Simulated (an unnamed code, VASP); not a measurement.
# AlGaAs2 (GaAs/AlAs (001) superlattice, 10 and 10 atomic planes, on GaAs) in two plane-wave programs, part 2 of 2

One calculation is typed for both programs; each brings its own data sets. How far apart do they land? Of the first pair: The structure shown is the start of the unnamed-code relaxation below; VASP solves that cell, so the two are compared at the walk's first step.

VASP 6.6.1 and the unnamed code.

So far: The structure; the unnamed code: relaxation, PBE.

**3. VASP: single point, PBE, start cell, pair 1**

Level of this step: PBE; plane waves and PAW (Ga_d, As, Al) (VASP).

The same cell, functional, mesh and smearing now go to VASP, with its own data sets.

Lines of VASP's logs that name or quote its potential files are left out.

The input, INCAR:

```
SYSTEM = AlGaAs2
PREC = Accurate
ENCUT = 400
EDIFF = 1E-06
NELM = 120
ISMEAR = -1
SIGMA = 0.025
LREAL = Auto
ALGO = Normal
GGA = PE
NBANDS = 320
LORBIT = 11
LWAVE = .FALSE.
LCHARG = .FALSE.
ISIF = 2
LASPH = .TRUE.
GGA_COMPAT = .FALSE.
EFERMI = MIDGAP
KPAR = 4
```

The input, POSCAR:

```
AlGaAs2
1.0
    8.1175900000      0.0000000000      0.0000000000
    0.0000000000      8.1175900000      0.0000000000
    0.0000000000      0.0000000000     28.7000000000
Ga As Al
20 40 20
Direct
    0.0024637854      0.0013181252      0.9991916376
    0.2504930651      0.2501974108      0.1003310105
    0.2482140635      0.7518980387      0.1004494774
    0.5027354178      0.9980055657      0.9989686411
    0.0020818987      0.0030920507      0.2007108014
    0.2495075509      0.2489778370      0.3010592334
    0.2507394436      0.7493849776      0.3016515679
    0.4982636472      0.9991019502      0.2002404181
    0.0010347899      0.9997302155      0.4013101045
    0.5019346875      0.9973773004      0.4011289199
    0.4989411882      0.4975614684      0.0006515679
    0.7518857198      0.7503088971      0.1011986063
    0.7488183069      0.2505792976      0.0996898955
    0.0036710403      0.5026738231      0.9998501742
    0.5007027948      0.5029817963      0.2000801394
    0.7509371624      0.7507646974      0.3017003484
    0.7486951176      0.2510104600      0.3014912892
    0.0008500060      0.5012201897      0.1994599303
    0.5005056920      0.4990520586      0.4004285714
    0.0004558003      0.4996680049      0.4011114983
    0.2499756701      0.0011456602      0.0497909408
    0.4996803238      0.2508010382      0.1511289199
    0.5008259841      0.7478943874      0.1505714286
    0.7467856839      0.0004927571      0.0514111498
    0.2525749638      0.9994961559      0.2511498258
    0.4991259721      0.2524148177      0.3512613240
    0.4986455340      0.7512204977      0.3509790941
    0.7496067183      0.9993729666      0.2509895470
    0.2505300218      0.9990033988      0.4518606272
    0.5017006279      0.2497908862      0.5511289199
    0.4987071286      0.7498530968      0.5510487805
    0.7497668643      0.0005913085      0.4517317073
    0.2545583110      0.9972048354      0.6513205575
    0.5032158559      0.2465756462      0.7505505226
    0.5007274326      0.7503951296      0.7496202091
    0.7486088851      0.0013181252      0.6514703833
    0.2463908623      0.0002217407      0.8493310105
    0.4992614803      0.2494459563      0.9504390244
    0.4991259721      0.7544357377      0.9496097561
    0.7502596214      0.0005050760      0.8494912892
    0.7545589270      0.5025629528      0.0503484321
    0.0012318927      0.7495820804      0.1499094077
    0.9995947073      0.2524764123      0.1505087108
    0.2474872468      0.4999143835      0.0499094077
    0.7492741072      0.5006042434      0.2514216028
    0.0009116006      0.7495574425      0.3511916376
    0.9944946714      0.2522546716      0.3511289199
    0.2477952200      0.4993846696      0.2504111498
    0.7511342652      0.5020332389      0.4517804878
    0.0011087034      0.7518610819      0.5511707317
    0.0013674009      0.2541148296      0.5513902439
    0.2514416225      0.5006535191      0.4513797909
    0.7523168822      0.5017499036      0.6504599303
    0.0022174069      0.7481038091      0.7507491289
    0.0000492757      0.2484850799      0.7498292683
    0.2493104481      0.4987564043      0.6510487805
    0.7522060119      0.4989658261      0.8507804878
    0.0005789896      0.7489414962      0.9498083624
    0.0010840656      0.2504191515      0.9501289199
    0.2484111664      0.4986332150      0.8509094077
    0.2515648117      0.2503821947      0.5027386760
    0.2495691455      0.7490646855      0.5020801394
    0.9995947073      0.0018355201      0.6013205575
    0.2480662364      0.2485343556      0.7018710801
    0.2498771187      0.7460588672      0.7008013937
    0.5020455579      0.0004558003      0.6011289199
    0.9991142691      0.0001724650      0.8009303136
    0.2482879771      0.2508749518      0.9000905923
    0.2513061143      0.7485472905      0.9003205575
    0.4994216264      0.9993606477      0.8002682927
    0.7486827987      0.7495204858      0.5017804878
    0.7473646735      0.2487560963      0.5017700348
    0.4980049497      0.4997665563      0.6009512195
    0.7521567362      0.7489414962      0.7008989547
    0.7479067063      0.2464155002      0.7013414634
    0.9992620963      0.5024767203      0.6013693380
    0.4971426248      0.5024767203      0.8007595819
    0.7512697734      0.7471675707      0.9002404181
    0.7508139731      0.2499263944      0.8996411150
    0.0001847839      0.5008259841      0.8003484321
```

The input, KPOINTS:

```
Automatic mesh
0
Gamma
2 2 1
0 0 0
```

PAW data sets: Ga_d, As and Al (PBE family, release 64).

The run is started by

```sh
> mpirun -np 8 vasp_std
```

Numbers of over 12 decimals in the logs are rounded to 6 here.

The log of the run:

```text
[banner, memory and clock lines left out]
running    8 mpi-ranks, on    1 nodes
[...]
|                                                                             |
|           W    W    AA    RRRRR   N    N  II  N    N   GGGG   !!!           |
|           W    W   A  A   R    R  NN   N  II  NN   N  G    G  !!!           |
|           W    W  A    A  R    R  N N  N  II  N N  N  G       !!!           |
|           W WW W  AAAAAA  RRRRR   N  N N  II  N  N N  G  GGG   !            |
|           WW  WW  A    A  R   R   N   NN  II  N   NN  G    G                |
|           W    W  A    A  R    R  N    N  II  N    N   GGGG   !!!           |
|                                                                             |
|     For optimal performance we recommend to set                             |
|       NCORE = 2 up to number-of-cores-per-socket                            |
|     NCORE specifies how many cores store one orbital (NPAR=cpu/NCORE).      |
|     This setting can greatly improve the performance of VASP for DFT.       |
|     The default, NCORE=1 might be grossly inefficient on modern             |
|     multi-core architectures or massively parallel machines. Do your        |
|     Unfortunately you need to use the default for GW and RPA                |
|     calculations (for HF NCORE is supported but not extensively tested      |
|     yet).                                                                   |
|                                                                             |

 LDA part: xc-table for (Slater+PW92), standard interpolation
 POSCAR, INCAR and KPOINTS ok, starting setup
[...]
entering main loop
       N       E                     dE             d eps       ncg     rms          rms(c)
DAV:   1     0.433711660878E+04    0.43371E+04   -0.17058E+05  2584   0.154E+03
DAV:   2     0.492220400917E+03   -0.38449E+04   -0.37012E+04  3000   0.407E+02
DAV:   3    -0.272858424091E+03   -0.76508E+03   -0.71141E+03  3176   0.166E+02
DAV:   4    -0.353800976802E+03   -0.80943E+02   -0.79110E+02  3352   0.477E+01
[...]
DAV:  15    -0.351144989188E+03   -0.74595E-05   -0.48114E-05  2960   0.465E-02    0.381E-03
DAV:  16    -0.351144992008E+03   -0.28205E-05   -0.20919E-05  2976   0.200E-02    0.228E-03
DAV:  17    -0.351144992529E+03   -0.52017E-06   -0.29148E-06  1960   0.996E-03
   1 F= -.35114499E+03 E0= -.35114499E+03  d E =-.191851E-06
```

OUTCAR, selected parts (step 3):

```text
  FREE ENERGIE OF THE ION-ELECTRON SYSTEM (eV)
  ---------------------------------------------------
  free  energy   TOTEN  =      -351.1449925286 eV

  energy  without entropy=     -351.1449923367  energy(sigma->0) =     -351.14499243
```

The run ends at a pressure of 0.07 GPa, with forces up to 0.61 eV/Å.

**4. Comparison**

Known differences besides the potentials themselves: the data sets hold 920 valence electrons in the unnamed code (on its default PAW (the set named soft_2) files) and 520 in VASP; the cutoff is 420 eV in the unnamed code and 400 eV in VASP (PREC = Accurate, projectors in real space). Total energies have different zeros and are not compared.

Forces on 8 of the 80 atoms, those with the largest forces and the largest differences (eV/Å; atoms numbered as in POSCAR):

| atom | unnamed code x, y, z | VASP x, y, z |
| --- | --- | --- |
| Ga1 | -0.287, -0.108, 0.368 | -0.289, -0.107, 0.369 |
| Ga4 | -0.155, 0.230, 0.442 | -0.154, 0.229, 0.445 |
| As24 | 0.334, -0.115, -0.421 | 0.337, -0.119, -0.430 |
| As34 | -0.375, 0.371, 0.221 | -0.375, 0.372, 0.221 |
| As37 | 0.300, -0.052, 0.318 | 0.305, -0.049, 0.325 |
| As39 | 0.177, -0.573, -0.056 | 0.186, -0.578, -0.063 |
| As47 | 0.414, -0.227, 0.032 | 0.422, -0.225, 0.029 |
| Al75 | 0.217, 0.396, -0.279 | 0.217, 0.399, -0.280 |

The forces differ by 2.9 meV/Å r.m.s., which is 1.6 % of the r.m.s. force of 0.176 eV/Å (both taken over all components).

**5. The unnamed code: relaxation, PBE**

This run makes the geometry at which the two programs are then compared. The cell compared in this pair holds 1878.60 Å³, against 1891.19 Å³ for the pair before.

The structure compared here is the end of the unnamed-code relaxation.

This is the run of step 2 again, met here at its other cell.

**6. VASP: single point, PBE, cell relaxed in part, pair 2**

The same cell, functional, mesh and smearing now go to VASP, with its own data sets.

INCAR: that of step 3 with these lines changed.

```diff
@@ -2,3 +2,3 @@
 PREC = Accurate
-ENCUT = 400
+ENCUT = 500
 EDIFF = 1E-06
```

The input, POSCAR:

```
AlGaAs2
1.0
    8.1175900000      0.0000000000      0.0000000000
    0.0000000000      8.1175900000      0.0000000000
    0.0000000000      0.0000000000     28.5089090000
Ga As Al
20 40 20
Direct
    0.0005000000      0.0002900000      0.0004000000
    0.2501800000      0.2499400000      0.1006300000
    0.2499100000      0.7502300000      0.1005600000
    0.5005800000      0.9998800000      0.0002800000
    0.0000800000      0.0003900000      0.2008600000
    0.2502200000      0.2500100000      0.3008900000
    0.2500100000      0.7500400000      0.3010100000
    0.5001800000      0.0002000000      0.2007400000
    0.0001800000      0.0001400000      0.4011200000
    0.5002100000      0.9999000000      0.4011200000
    0.5000800000      0.5000900000      0.0004300000
    0.7499800000      0.7500500000      0.1006000000
    0.7497900000      0.2500000000      0.1004500000
    0.0002700000      0.5002300000      0.0003700000
    0.5003400000      0.5004100000      0.2007500000
    0.7502900000      0.7501300000      0.3009000000
    0.7500300000      0.2501700000      0.3010200000
    0.0002400000      0.5000500000      0.2006600000
    0.5002700000      0.5000000000      0.4011100000
    0.0002900000      0.4998900000      0.4011500000
    0.2505400000      0.0001300000      0.0504200000
    0.5001200000      0.2502300000      0.1506900000
    0.4999600000      0.7503000000      0.1506500000
    0.7503600000      0.9999000000      0.0504400000
    0.2501900000      0.9999700000      0.2508600000
    0.4999700000      0.2500400000      0.3510800000
    0.5001700000      0.7499700000      0.3510200000
    0.7500100000      0.0002400000      0.2509000000
    0.2501400000      0.0002300000      0.4515200000
    0.5003400000      0.2501400000      0.5510600000
    0.5000800000      0.7502800000      0.5510300000
    0.7501800000      0.0000300000      0.4515000000
    0.2502800000      0.9999200000      0.6508600000
    0.5001700000      0.2502800000      0.7506700000
    0.5001400000      0.7501400000      0.7506200000
    0.7503000000      0.9999300000      0.6508700000
    0.2501000000      0.0000600000      0.8504500000
    0.4999600000      0.2501400000      0.9500100000
    0.4999600000      0.7499000000      0.9499800000
    0.7499100000      0.9999200000      0.8504900000
    0.7501600000      0.5001500000      0.0504400000
    0.9999500000      0.7503400000      0.1506800000
    0.9998700000      0.2499300000      0.1505800000
    0.2500300000      0.5000100000      0.0505100000
    0.7503100000      0.5000600000      0.2508500000
    0.0000500000      0.7500100000      0.3511000000
    0.0002000000      0.2501100000      0.3510200000
    0.2501600000      0.5001000000      0.2508200000
    0.7502500000      0.5000100000      0.4515100000
    0.0001000000      0.7501600000      0.5510500000
    0.0002200000      0.2502500000      0.5510200000
    0.2503000000      0.5002000000      0.4515100000
    0.7501100000      0.4999900000      0.6508600000
    0.0001300000      0.7502900000      0.7506700000
    0.0000500000      0.2501600000      0.7506600000
    0.2502600000      0.4999000000      0.6508600000
    0.7502200000      0.5000300000      0.8504700000
    0.0001600000      0.7502500000      0.9500300000
    0.9999700000      0.2502000000      0.9500200000
    0.2500400000      0.4999400000      0.8504900000
    0.2503000000      0.2502200000      0.5011800000
    0.2500200000      0.7501500000      0.5011300000
    0.0002500000      0.0002500000      0.6009000000
    0.2500600000      0.2499200000      0.7007800000
    0.2500600000      0.7498200000      0.7007500000
    0.5003200000      0.0002000000      0.6009600000
    0.0000000000      0.0002400000      0.8006300000
    0.2499300000      0.2500100000      0.9004000000
    0.2500200000      0.7500300000      0.9003400000
    0.5000300000      0.0001900000      0.8005300000
    0.7501100000      0.7499900000      0.5011400000
    0.7501300000      0.2500100000      0.5011200000
    0.5001500000      0.5002300000      0.6009000000
    0.7502300000      0.7498900000      0.7007700000
    0.7500900000      0.2499200000      0.7007400000
    0.0001700000      0.5001700000      0.6009700000
    0.5000500000      0.5003000000      0.8006300000
    0.7501100000      0.7499700000      0.9004300000
    0.7500000000      0.2500100000      0.9003700000
    0.0001800000      0.5003000000      0.8005200000
```

KPOINTS is that of step 3.

The run is started by

```sh
> mpirun -np 8 vasp_std
```

The log of the run:

```text
[banner, memory and clock lines left out]
running    8 mpi-ranks, on    1 nodes
[...]
[... a notice as in an earlier step ...]

 LDA part: xc-table for (Slater+PW92), standard interpolation
 POSCAR, INCAR and KPOINTS ok, starting setup
[...]
entering main loop
       N       E                     dE             d eps       ncg     rms          rms(c)
DAV:   1     0.504073292221E+04    0.50407E+04   -0.18956E+05  2592   0.179E+03
DAV:   2     0.723418112588E+03   -0.43173E+04   -0.41806E+04  2872   0.463E+02
DAV:   3    -0.240562262257E+03   -0.96398E+03   -0.88884E+03  3192   0.186E+02
DAV:   4    -0.353050687622E+03   -0.11249E+03   -0.11013E+03  3368   0.554E+01
[...]
DAV:  15    -0.351441427222E+03   -0.52346E-05   -0.37564E-05  2984   0.478E-02    0.361E-03
DAV:  16    -0.351441430457E+03   -0.32351E-05   -0.19455E-05  2976   0.123E-02    0.224E-03
DAV:  17    -0.351441430913E+03   -0.45599E-06   -0.13571E-06  1720   0.659E-03
   1 F= -.35144143E+03 E0= -.35144143E+03  d E =-.380693E-07
```

Parts of OUTCAR (step 6):

```text
  FREE ENERGIE OF THE ION-ELECTRON SYSTEM (eV)
  ---------------------------------------------------
  free  energy   TOTEN  =      -351.4414309134 eV

  energy  without entropy=     -351.4414308754  energy(sigma->0) =     -351.44143089
```

The run ends at a pressure of 0.57 GPa, with forces up to 0.016 eV/Å.

**7. Differences**

What differs besides the data sets and the points named for the pairs above, as far as they apply: the data sets hold 920 valence electrons in the unnamed code (on its default PAW (the set named soft_2) files) and 520 in VASP; the cutoff is 420 eV in the unnamed code and 500 eV in VASP (PREC = Accurate, projectors in real space). Total energies have different zeros and are not compared.

Compared:

| quantity | unnamed code | VASP | difference |
| --- | --- | --- | --- |
| pressure (GPa) | 0.41 | 0.57 | -0.17 |
| gap on the k mesh (eV) | 0.829 | 0.833 | -0.004 |

The largest component of a force difference here is 8 meV/Å. A gap on the mesh is an upper bound, since the band edges may lie between its points.

**8. Summary of results**

```yaml
r_m_s_force_difference_single_point_pbe_start_cell_pair_1: 2.9 meV/Å
difference_in_gap_on_the_k_mesh_single_point_pbe_cell_relaxed_in_part_pair_2: -0.0039 eV
```

**Reading.** The r.m.s. force difference is 2.9 meV/Å (single point, PBE, start cell, pair 1), within the 12 meV/Å picked in this series as the mark of a large difference. The data sets hold unlike numbers of valence electrons (920 in the unnamed code and 520 in VASP), so part of the differences may come from the potentials. Such differences can come from data sets, numerical settings and the points named under the comparisons, not from the functional's error against experiment.

[Lines on the potential files, build, host, timing and source positions are cut from VASP's logs without a mark.]

[Logs are printed without paths, hosts, clocks, repeated set-up lines and the standing remarks that a program may print on its own settings, such as how far it seeks lower states.]

[Hosts, paths, dates, database ids (printed as entryN), source tags and the programs' standing remarks are cut or masked in the printed files.]

[VASP runs that did not converge can be left out without a line of their own.]
